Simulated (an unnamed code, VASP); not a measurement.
## Ta (100): VASP beside the unnamed code

One calculation is typed for both programs; each brings its own data sets. How far apart do they land? The cell is taken from a series of runs on this material, whose earlier steps may have relaxed, scaled, displaced or heated it; both programs get it as it stands.

Main program and level: unnamed code; plane waves, with VASP 6.6.1 beside it; PBEsol, RPBE and r2SCAN.

## Step 1: The structure

The cell holds 7 atoms: 7 Ta. Cell: a = 3.310 Å, b = 3.310 Å, c = 27.930 Å, α = 90.0°, β = 90.0°, γ = 90.0°. Vacuum lies along c.

As a file:

```cif
data_structure
_symmetry_space_group_name_H-M 'P 1'
_symmetry_Int_Tables_number 1
_cell_length_a 3.3100
_cell_length_b 3.3100
_cell_length_c 27.9300
_cell_angle_alpha 90.000
_cell_angle_beta 90.000
_cell_angle_gamma 90.000
_cell_volume 306.00
loop_
_atom_site_label
_atom_site_type_symbol
_atom_site_fract_x
_atom_site_fract_y
_atom_site_fract_z
_atom_site_occupancy
Ta1 Ta 0.00000 0.00000 0.32223 1
Ta2 Ta 0.50000 0.50000 0.38149 1
Ta3 Ta 0.00000 0.00000 0.44074 1
Ta4 Ta 0.50000 0.50000 0.50000 1
Ta5 Ta 0.00000 0.00000 0.55926 1
Ta6 Ta 0.50000 0.50000 0.61851 1
Ta7 Ta 0.00000 0.00000 0.67777 1
```

## Step 2: VASP: single point, PBEsol

With cell and atoms fixed, the geometry can't cause a difference; cores, projectors, grids and the points listed under the comparison can.

Lines of VASP's logs that name or quote its potential files are left out.

INCAR

```
SYSTEM = Ta
PREC = Accurate
ENCUT = 400
EDIFF = 1E-06
NELM = 120
ISMEAR = -1
SIGMA = 0.1
LREAL = .FALSE.
ALGO = Normal
GGA = PS
NBANDS = 47
LASPH = .TRUE.
LORBIT = 11
LWAVE = .FALSE.
LCHARG = .FALSE.
ISIF = 2
LDIPOL = .TRUE.
IDIPOL = 3
DIPOL = 0.5 0.5 0.5
LVHAR = .TRUE.
GGA_COMPAT = .FALSE.
NELMDL = -8
KPAR = 2
```

POSCAR

```
Ta
1.0
    3.3100000000      0.0000000000      0.0000000000
    0.0000000000      3.3100000000      0.0000000000
    0.0000000000      0.0000000000     27.9300000000
Ta
7
Direct
    0.0000000000      0.0000000000      0.3222341568
    0.5000000000      0.5000000000      0.3814894379
    0.0000000000      0.0000000000      0.4407447189
    0.5000000000      0.5000000000      0.5000000000
    0.0000000000      0.0000000000      0.5592552811
    0.5000000000      0.5000000000      0.6185105621
    0.0000000000      0.0000000000      0.6777658432
```

KPOINTS

```
Automatic mesh
0
Gamma
12 12 1
0 0 0
```

PAW data sets: Ta_pv (PBE family, release 64).

Command:

```bash
mpirun -np 2 vasp_std
```

Numbers of over 12 decimals in the logs are rounded to 6 here.

The program printed:

```text
[banner, memory and clock lines left out]
running    2 mpi-ranks, on    1 nodes
 distrk:  each k-point on    1 cores,    2 groups
 distr:  one band on    1 cores,    1 groups

 POSCAR found type information on POSCAR Ta
 POSCAR found :  1 types and       7 ions
|                                                                             |
|               ----> ADVICE to this user running VASP <----                  |
|                                                                             |
|     You enforced a specific xc type in the INCAR file but a different       |
|     [... a line on the potential file left out ...]
|     I HOPE YOU KNOW WHAT YOU ARE DOING!                                     |
|                                                                             |

 LDA part: xc-table for (Slater+PW92), standard interpolation
 POSCAR, INCAR and KPOINTS ok, starting setup
 FFT: planning ... GRIDC
 FFT: planning ... GRID_SOFT
 FFT: planning ... GRID
 WAVECAR not read
 entering main loop
       N       E                     dE             d eps       ncg     rms          rms(c)
DAV:   1     0.577835484533E+03    0.57784E+03   -0.39534E+04  3320   0.120E+03
DAV:   2    -0.639931681879E+02   -0.64183E+03   -0.62654E+03  3071   0.363E+02
DAV:   3    -0.918850571484E+02   -0.27892E+02   -0.26857E+02  3437   0.650E+01
DAV:   4    -0.930389119238E+02   -0.11539E+01   -0.11331E+01  3640   0.114E+01
DAV:   5    -0.930809634917E+02   -0.42052E-01   -0.41880E-01  3651   0.188E+00
DAV:   6    -0.930824645792E+02   -0.15011E-02   -0.14990E-02  3696   0.342E-01
DAV:   7    -0.930825398856E+02   -0.75306E-04   -0.75275E-04  3683   0.644E-02
DAV:   8    -0.930825444469E+02   -0.45613E-05   -0.45598E-05  3248   0.128E-02    0.347E+01
DAV:   9    -0.117670521484E+03   -0.24588E+02   -0.20594E+02  3874   0.543E+01    0.264E+01
DAV:  10    -0.995177173624E+02    0.18153E+02   -0.46736E+02  3965   0.492E+01    0.212E+01
DAV:  11    -0.912788882066E+02    0.82388E+01   -0.92096E+01  3394   0.276E+01    0.117E+01
DAV:  12    -0.863494833783E+02    0.49294E+01   -0.15386E+01  3507   0.135E+01    0.716E+00
DAV:  13    -0.846754235002E+02    0.16741E+01   -0.30526E+00  3650   0.736E+00    0.468E+00
DAV:  14    -0.843491680155E+02    0.32626E+00   -0.44855E-01  3592   0.292E+00    0.387E+00
[...]
DAV:  24    -0.837298100668E+02   -0.19033E-04   -0.29695E-05  3266   0.204E-02    0.628E-03
DAV:  25    -0.837298438775E+02   -0.33811E-04   -0.11399E-05  2769   0.137E-02    0.745E-03
DAV:  26    -0.837298503032E+02   -0.64257E-05   -0.50921E-06  2666   0.122E-02    0.291E-03
DAV:  27    -0.837298559797E+02   -0.56765E-05   -0.69783E-07  1854   0.306E-03    0.142E-03
DAV:  28    -0.837298610240E+02   -0.50443E-05   -0.49079E-07  1858   0.209E-03    0.938E-04
DAV:  29    -0.837298628591E+02   -0.18352E-05   -0.41018E-07  1826   0.155E-03    0.729E-04
DAV:  30    -0.837298639218E+02   -0.10626E-05   -0.11878E-07  1754   0.132E-03    0.311E-04
DAV:  31    -0.837298646467E+02   -0.72494E-06   -0.78422E-08  1719   0.668E-04
   1 F= -.83729865E+02 E0= -.83604852E+02  d E =-.250025E+00
```

Hardware: 2 MPI ranks of Intel Xeon 6975P-C (Granite Rapids), shared host.

Parts of OUTCAR (step 2):

```text
ion  position               nearest neighbor table
   1  0.000  0.000  0.322-   2 2.87   2 2.87   2 2.87   2 2.87   3 3.31
   2  0.500  0.500  0.381-   3 2.87   3 2.87   3 2.87   3 2.87   1 2.87   1 2.87   1 2.87   1 2.87
                             4 3.31
   3  0.000  0.000  0.441-   2 2.87   2 2.87   2 2.87   2 2.87   4 2.87   4 2.87   4 2.87   4 2.87
                             1 3.31   5 3.31
   4  0.500  0.500  0.500-   3 2.87   5 2.87   3 2.87   5 2.87   3 2.87   5 2.87   3 2.87   5 2.87
                             2 3.31   6 3.31
   5  0.000  0.000  0.559-   6 2.87   6 2.87   6 2.87   6 2.87   4 2.87   4 2.87   4 2.87   4 2.87
                             7 3.31   3 3.31
   6  0.500  0.500  0.619-   5 2.87   5 2.87   5 2.87   5 2.87   7 2.87   7 2.87   7 2.87   7 2.87
                             4 3.31
   7  0.000  0.000  0.678-   6 2.87   6 2.87   6 2.87   6 2.87   5 3.31

  LATTYP: Found a simple tetragonal cell.
 ALAT       =     3.3100000000
 C/A-ratio  =     8.4380664653

 Subroutine GETGRP returns: Found 16 space group operations
 (whereof 16 operations were pure point group operations)

The static configuration has the point symmetry D_4h.

 Found     28 irreducible k-points:

   k-points           NKPTS =     28   k-points in BZ     NKDIM =     28   number of bands    NBANDS=     47

   dimension x,y,z NGX =    24 NGY =   24 NGZ =  192
   dimension x,y,z NGXF=    48 NGYF=   48 NGZF=  384

   ENCUT  =  400.0 eV  29.40 Ry    5.42 a.u.   5.40  5.40 45.55*2*pi/ulx,y,z

   NELECT =      77.0000    total number of electrons

 k-points in reciprocal lattice and weights: Automatic mesh
   0.00000000  0.00000000  0.00000000       0.007
   0.08333333  0.00000000  0.00000000       0.028
   0.16666667  0.00000000  0.00000000       0.028
   0.25000000  0.00000000  0.00000000       0.028
   0.33333333  0.00000000  0.00000000       0.028
   0.41666667  0.00000000  0.00000000       0.028
   0.50000000  0.00000000  0.00000000       0.014
   0.08333333  0.08333333  0.00000000       0.028
   0.16666667  0.08333333  0.00000000       0.056
[...]
0.50000000  0.41666667  0.00000000       0.028
   0.50000000  0.50000000  0.00000000       0.007

 dipolmoment           0.000000      0.000000      0.000000 electrons x Angstroem

 average (electrostatic) potential at core
       1 -42.8507       2 -41.7836       3 -41.6176       4 -41.5986       5 -41.6176
       6 -41.7836       7 -42.8507

 E-fermi :   0.0417

 k-point     1 :       0.0000    0.0000    0.0000
  band No.  band energies     occupation
    ...
     30      -3.0588      2.00000
     31      -2.3484      2.00000
     32      -1.1403      1.99999
     33      -0.0552      1.44972
     34      -0.0132      1.26768
     35       0.3234      0.11277
     36       0.4984      0.02055
     37       0.4984      0.02055
     38       0.5679      0.01031
     39       0.5679      0.01031
    ...

 k-point     2 :       0.0833    0.0000    0.0000
  band No.  band energies     occupation
    ...
     31      -2.2853      2.00000
     32      -1.1704      1.99999
     33      -0.1428      1.72702
     34      -0.0661      1.49207
     35       0.0520      0.94812
     36       0.2748      0.17712
     37       0.3100      0.12796
     38       0.5477      0.01260
     39       0.5512      0.01218
     40       0.6510      0.00450
    ...

 k-point     3 :       0.1667    0.0000    0.0000
  band No.  band energies     occupation
    ...
     34      -0.2295      1.87546
     35      -0.2206      1.86458
     36      -0.1457      1.73375
     37      -0.0091      1.24822
     38       0.1453      0.52372
     39       0.3327      0.10329
     40       0.4058      0.05107
     41       0.9310      0.00027
     42       0.9370      0.00026
     43       0.9964      0.00014
    ...

  Total      -10.7898805    -10.7898805     -7.6162482      0.0000000      0.0000000      0.0000000
  in kB      -56.4937358    -56.4937358    -39.8772082      0.0000000      0.0000000      0.0000000
  external PRESSURE =     -50.9548932 kB  Pullay stress =       0.0000000 kB

  energy-cutoff  :      400.00
  volume of cell :      306.00
      direct lattice vectors                 reciprocal lattice vectors
     3.310000000  0.000000000  0.000000000     0.302114804  0.000000000  0.000000000
     0.000000000  3.310000000  0.000000000     0.000000000  0.302114804  0.000000000
     0.000000000  0.000000000 27.930000000     0.000000000  0.000000000  0.035803795

 POSITION                                       TOTAL-FORCE (eV/Angst)
 -----------------------------------------------------------------------------------
      0.00000      0.00000      9.00000         0.000000     -0.000000      1.599917
      1.65500      1.65500     10.65500        -0.000000      0.000000     -1.087002
      0.00000      0.00000     12.31000         0.000000      0.000000     -0.346157
      1.65500      1.65500     13.96500        -0.000000      0.000000      0.000000
      0.00000      0.00000     15.62000        -0.000000     -0.000000      0.346157
      1.65500      1.65500     17.27500        -0.000000      0.000000      1.087002
      0.00000      0.00000     18.93000        -0.000000      0.000000     -1.599917
 -----------------------------------------------------------------------------------
    total drift:                                0.000000     -0.000000     -0.000000

  FREE ENERGIE OF THE ION-ELECTRON SYSTEM (eV)
  ---------------------------------------------------
  free  energy   TOTEN  =       -83.7298646467 eV

  energy  without entropy=      -83.4798396445  energy(sigma->0) =      -83.60485215

 vacuum level on the upper side and lower side of the slab         4.120         4.120

 total charge
# of ion       s       p       d       tot
------------------------------------------
    1        0.370   6.066   2.252   8.688
    2        0.371   6.170   2.361   8.903
    3        0.366   6.171   2.382   8.918
    4        0.367   6.174   2.373   8.914
    5        0.366   6.171   2.382   8.918
    6        0.371   6.170   2.361   8.903
    7        0.370   6.066   2.252   8.688
--------------------------------------------------
tot          2.580  42.987  16.364  61.931

[... 3 further parts left out ...]
```

## Step 3: unnamed code: single point, PBEsol

The unnamed code runs on its default PAW (the set named soft_2) files.

The same cell, functional, mesh and smearing now go to the unnamed code, which takes its cutoff from its data sets.

input.yaml

```yaml
crystal:
  lattice:
    - [3.31, 0.0, 0.0]
    - [0.0, 3.31, 0.0]
    - [0.0, 0.0, 27.93]
  atoms:
    - { symbol: Ta, position: [0.0, 0.0, 0.3222341568] }
    - { symbol: Ta, position: [0.5, 0.5, 0.3814894379] }
    - { symbol: Ta, position: [0.0, 0.0, 0.4407447189] }
    - { symbol: Ta, position: [0.5, 0.5, 0.5] }
    - { symbol: Ta, position: [0.0, 0.0, 0.5592552811] }
    - { symbol: Ta, position: [0.5, 0.5, 0.6185105621] }
    - { symbol: Ta, position: [0.0, 0.0, 0.6777658432] }
kpoints:
  mp_grid: { grid: [12, 12, 1] }
hamiltonian:
  xc: pbesol
scf:
  occupations: { method: fermi_dirac, width: 0.1 }
  convergence: { dr2_threshold: 1.0e-09 }
efield:
  axis: 3
  dipole_correction: true
  ramp_position: 0.97
  ramp_width: 0.06
output:
  write_potential: true
  write_density: true
  volumetric_format: npy
```

Command:

```bash
dft run input.yaml --threads 2 --pin off --max-ram 3072MiB --backend cpu --events-out ev --progress --plain --runs-dir out
```

The program printed:

```text
Engine: dft, aarch64-unknown-linux-gnu
Pseudopotentials: kind: paw
Pseudopotential: Ta, paw, valence charge 13, recommended cutoff 420 eV (normal), Ta.paw
Functional definition: PBEsol
  exchange = pbesol_x
  correlation = pbesol_c
Crystal: 7 atoms, lattice volume = 306.004 Å³
Basis set: ecut = 420 eV, 6045 PW (Γ)
Bands: 55, of which v1, the nominal top of the filled ones, is band 46 counted from 1 (45 counted from 0)
Symmetry: 8 space group operations
k-points: 28 of 144
Non-local potential: Ta, projectors of the file, l = 0: 3, l = 1: 2, l = 2: 2, l = 3: 1
PAW form: soft (Blöchl's): semilocal exchange-correlation on the pseudo side does not see the compensation charge
PAW frozen core: Ta, regenerated for the run's functional, and the local potential with it (the file was generated under x = pbe(κ = 0.804, μ = 0.219515), c = pbe(β = 0.066725))
PAW one-centre angular grid: Ta, 590 points (default); XC on 64 Gauss nodes
Initial density: superposition of atomic densities (neutral atoms: chi_scale 0, normalization atom), corrected by the library's trained network
Initial wavefunctions: pseudopotential atomic-orbital guess
Functional: x = pbesol(κ = 0.804, μ = 0.123457), c = pbesol(β = 0.046)
SCF iter   1: F=—  HF=-68641.505148 eV  |F-HF|=—  |Δ(HF+E_count)|=         —  Δρ=9.22e-3  dr2=6.83e0  ethr=1.77e-3  p=0.000 e·Å  D=5.13e-14 V/Å  ΔV_dip=-0.00 eV  dr2_dipole=1.40e-6  V_vac-E_F(+/−)=4.38/4.38 eV  ⟨swp⟩=8.9  Hψ=7475  notcnv=0
efield: sawtooth ramp at fractional position 0.9700 (set: `efield.ramp_position`, or a place that a band, a saddle search or an elastic batch's reference lends), width 0.0600; the density the first Hamiltonian is built on has a dipole p = 0.000 e·Å; the dipole correction subtracts the counter field D = 5.13e-14 V/Å, which shifts the + side's vacuum level by -0.00 eV against the − side's; the planar-averaged density in the ramp window peaks in size at 2.9e-5 e/Å³
preconditioner: auto → LDOS  [metal: Δε(μ)=0.006 eV  Ē_g=3.609 eV  σ=0.100 eV  W_gap=0.01  n_scr=62 (ndim 8)  ℏωp=12.6 eV  f_vac=0.506  D(μ)=6.58/eV (n_scr^D=36)  β→1.0]
SCF iter   2: F=—  HF=-68641.386954 eV  |F-HF|=—  |Δ(HF+E_count)|=   1.18e-1  Δρ=5.74e-3  dr2=1.41e0  ethr=1.77e-3  p=-0.000 e·Å  D=-2.15e-5 V/Å  ΔV_dip=0.00 eV  dr2_dipole=1.48e-6  V_vac-E_F(+/−)=3.98/3.98 eV  ⟨swp⟩=3.9  Hψ=2301  notcnv=0
SCF iter   3: F=—  HF=-68641.339910 eV  |F-HF|=—  |Δ(HF+E_count)|=   4.70e-2  Δρ=8.17e-4  dr2=2.36e-2  ethr=1.55e-3  p=-0.000 e·Å  D=-9.93e-6 V/Å  ΔV_dip=0.00 eV  dr2_dipole=9.24e-8  V_vac-E_F(+/−)=4.08/4.08 eV  ⟨swp⟩=1.9  Hψ=1642  notcnv=0
SCF iter   4: F=—  HF=-68641.341232 eV  |F-HF|=—  |Δ(HF+E_count)|=   1.32e-3  Δρ=2.54e-4  dr2=5.21e-4  ethr=2.59e-5  p=-0.000 e·Å  D=-2.90e-6 V/Å  ΔV_dip=0.00 eV  dr2_dipole=4.80e-11  V_vac-E_F(+/−)=4.07/4.07 eV  ⟨swp⟩=1.9  Hψ=1884  notcnv=0
SCF iter   5: F=—  HF=-68641.341305 eV  |F-HF|=—  |Δ(HF+E_count)|=   7.27e-5  Δρ=9.78e-5  dr2=2.39e-4  ethr=5.72e-7  p=-0.000 e·Å  D=-2.34e-6 V/Å  ΔV_dip=0.00 eV  dr2_dipole=1.48e-9  V_vac-E_F(+/−)=4.07/4.07 eV  ⟨swp⟩=2.8  Hψ=2234  notcnv=0
SCF iter   6: F=—  HF=-68641.341309 eV  |F-HF|=—  |Δ(HF+E_count)|=   4.87e-6  Δρ=3.44e-5  dr2=3.17e-5  ethr=2.63e-7  p=0.000 e·Å  D=4.56e-8 V/Å  ΔV_dip=-0.00 eV  dr2_dipole=5.09e-12  V_vac-E_F(+/−)=4.07/4.07 eV  ⟨swp⟩=1.6  Hψ=1575  notcnv=0
SCF iter   7: F=—  HF=-68641.341304 eV  |F-HF|=—  |Δ(HF+E_count)|=   5.36e-6  Δρ=6.10e-6  dr2=9.35e-7  ethr=3.48e-8  p=-0.000 e·Å  D=-4.50e-7 V/Å  ΔV_dip=0.00 eV  dr2_dipole=6.30e-11  V_vac-E_F(+/−)=4.08/4.08 eV  ⟨swp⟩=2.0  Hψ=1838  notcnv=0
SCF iter   8: F=—  HF=-68641.341593 eV  |F-HF|=—  |Δ(HF+E_count)|=   2.89e-4  Δρ=2.53e-6  dr2=6.15e-8  ethr=1.03e-9  p=0.000 e·Å  D=5.62e-8 V/Å  ΔV_dip=-0.00 eV  dr2_dipole=1.20e-12  V_vac-E_F(+/−)=4.08/4.08 eV  ⟨swp⟩=2.8  Hψ=2449  notcnv=0
SCF iter   9: F=—  HF=-68641.341593 eV  |F-HF|=—  |Δ(HF+E_count)|=   1.27e-8  Δρ=6.11e-7  dr2=4.44e-9  ethr=6.76e-11  p=-0.000 e·Å  D=-4.36e-8 V/Å  ΔV_dip=0.00 eV  dr2_dipole=3.53e-13  V_vac-E_F(+/−)=4.08/4.08 eV  ⟨swp⟩=2.5  Hψ=2529  notcnv=0
SCF iter  10: F=-68641.341593 eV  HF=-68641.341593 eV  |F-HF|=2.62e-10  |Δ(HF+E_count)|=   1.60e-9  Δρ=2.45e-7  dr2=5.74e-10  ethr=1.10e-12  p=0.000 e·Å  D=1.27e-8 V/Å  ΔV_dip=-0.00 eV  dr2_dipole=1.58e-14  V_vac-E_F(+/−)=4.08/4.08 eV  ⟨swp⟩=9.3  Hψ=4982  notcnv=0
SCF 1 converged in 10 iterations: F = -68641.341593 eV  dr2 = 5.74e-10
  greatest PAW one-centre occupation: 1.000 electrons in one spin orbital (limit 2), on the Ta atom at site 4 (counted from 0), in its partial waves of l = 0
WARN: The output density's exchange-correlation potential varies sharply where the density is thin. Do not read a vacuum level from v_tot or v_xc, or from such a field of the output density. On a cell that repeats whose density bears no net charge and no dipole along the vacuum's axis use v_es (v_loc + v_h of the components); under efield.dipole_correction with no amplitude use v_es + v_field, which holds any externa [...]
SCF converged after 10 iterations
Free energy (F): -68641.341593 eV
Harris-Foulkes:  -68641.341593 eV  (|F-HF|=2.62e-10)
Internal energy: -68641.091713 eV  (E = F + TS)
E sigma→0 (E₀):  -68641.216653 eV
Entropy (-TS):   -0.249880 eV (-35.697 meV/atom)
Fermi energy:    5.463202 eV
Dipole field:    D = -0.000000 V/Å  (p = -0.000000 e·Å, saw-weighted, corrected)
Work function:   Φ+ = 4.0783 eV   Φ− = 4.0783 eV
Levels:          The Fermi level and band energies are counted from a zero that moves with the ramp; work functions are not
--- Per-component energies (eV) ---
  E_band       = -1947.015268
  E_kinetic    = 2546.675321
  E_local      = -113442.475807  (includes V_loc(G=0)·N_el)
  E_nonlocal   = 120.580810
  E_hartree    = 55523.015201
  E_xc         = -1509.927355
  E_vxc        = -1414.939683  (∫ρ·V_xc dr)
  E_paw        = -57905.520267  (= ΣΔE_a)
  E_vpaw       = -802.890821  (= ΣTr[D̂ρ^β])
  E_aug_tail   = 0.000933  (compensation charges beyond the density's cutoff)
  E_efield     = 0.000000  (sawtooth field / dipole correction)
  E_vefield    = 0.000000  (∫n·V_field dr)
  E_ewald      = 46025.063926
  E_core_change = 1.495525  (= ΣΔE_core)
  E_smearing   = -0.249880  (= −TS)
  E_closure    = 0.000000  (closes the sum)
  Σ components = -68641.341593   (vs F -68641.341593, Δ=0.00e0)
--- Band table (eV; the first three rows and the last of 28) ---
  k-point 0: bands = [... 42 lower, 5.9203, 5.9203, 5.9896, 5.9896, 6.1322, 6.1322, 6.2141, 6.5709, ... 5 higher]
  k-point 1: bands = [... 42 lower, 5.6966, 5.7325, 5.9693, 5.9727, 6.0737, 6.1065, 6.1184, 6.4647, ... 5 higher]
  k-point 2: bands = [... 42 lower, 5.2765, 5.4127, 5.5681, 5.7547, 5.8274, 6.3524, 6.3582, 6.4185, ... 5 higher]
  k-point 27: bands = [... 42 lower, 4.2374, 5.0280, 5.0280, 6.1187, 6.1187, 7.5907, 7.5907, 7.7472, ... 5 higher]
```

It took 59 s on 2 threads of Arm Neoverse N1, shared host.

## Step 4: Differences

Known differences besides the potentials themselves: the data sets hold 91 valence electrons in the unnamed code (on its default PAW (the set named soft_2) files) and 77 in VASP; the cutoff is 420 eV in the unnamed code and 400 eV in VASP; the unnamed code makes its cores anew for this functional, VASP keeps those of its PBE data sets. Total energies have different zeros and are not compared.

The two programs side by side:

```csv
quantity,unnamed code,VASP,difference
"work function, lower of the two faces (eV)",4.08,4.08,0.00
"work function, higher of the two faces (eV)",4.08,4.08,0.00
```

Where the cell holds vacuum, a pressure given here is an average over it and none of the material.

## Step 5: unnamed code: single point, RPBE

A single point takes one fixed geometry, so differences don't come from the geometry; what else differs is listed under the comparison.

The cell is taken from a series of runs on this material, whose earlier steps may have relaxed, scaled, displaced or heated it; both programs get it as it stands.

Edit input.yaml of step 3 so:

```diff
@@ -16,3 +16,3 @@
 hamiltonian:
-  xc: pbesol
+  xc: rpbe
 scf:
```

The program printed:

```text
[...]
Crystal: 7 atoms, lattice volume = 306.004 Å³
Basis set: ecut = 420 eV, 6045 PW (Γ)
Bands: 55, of which v1, the nominal top of the filled ones, is band 46 counted from 1 (45 counted from 0)
Symmetry: 8 space group operations
k-points: 28 of 144
[...]
k-point 0: bands = [... 42 lower, 6.1709, 6.1709, 6.2410, 6.2410, 6.3855, 6.3855, 6.4757, 6.8299, ... 5 higher]
  k-point 1: bands = [... 42 lower, 5.9503, 5.9842, 6.2241, 6.2304, 6.3258, 6.3548, 6.3626, 6.7164, ... 5 higher]
  k-point 2: bands = [... 42 lower, 5.5312, 5.6534, 5.8172, 6.0080, 6.0802, 6.5952, 6.6021, 6.6714, ... 5 higher]
  k-point 27: bands = [... 42 lower, 4.4562, 5.2373, 5.2373, 6.3166, 6.3166, 7.8064, 7.8064, 7.9521, ... 5 higher]
[key lines of the parts left out:]
SCF converged after 10 iterations
Free energy (F): -69610.273722 eV
Fermi energy:    5.695777 eV
Dipole field:    D = -0.000001 V/Å  (p = -0.000002 e·Å, saw-weighted, corrected)
Work function:   Φ+ = 3.8706 eV   Φ− = 3.8706 eV
```

The job ended after 61 s (2 threads of Arm Neoverse N1, shared host).

(Part 1 of 2 ends here.)

[Lines on the potential files, build, host, timing and source positions are cut from VASP's logs without a mark.]

[Logs are printed without paths, hosts, clocks, repeated set-up lines and the standing remarks that a program may print on its own settings, such as how far it seeks lower states.]

[Hosts, paths, dates, database ids (printed as entryN), source tags and the programs' standing remarks are cut or masked in the printed files.]

[VASP runs that did not converge can be left out without a line of their own.]
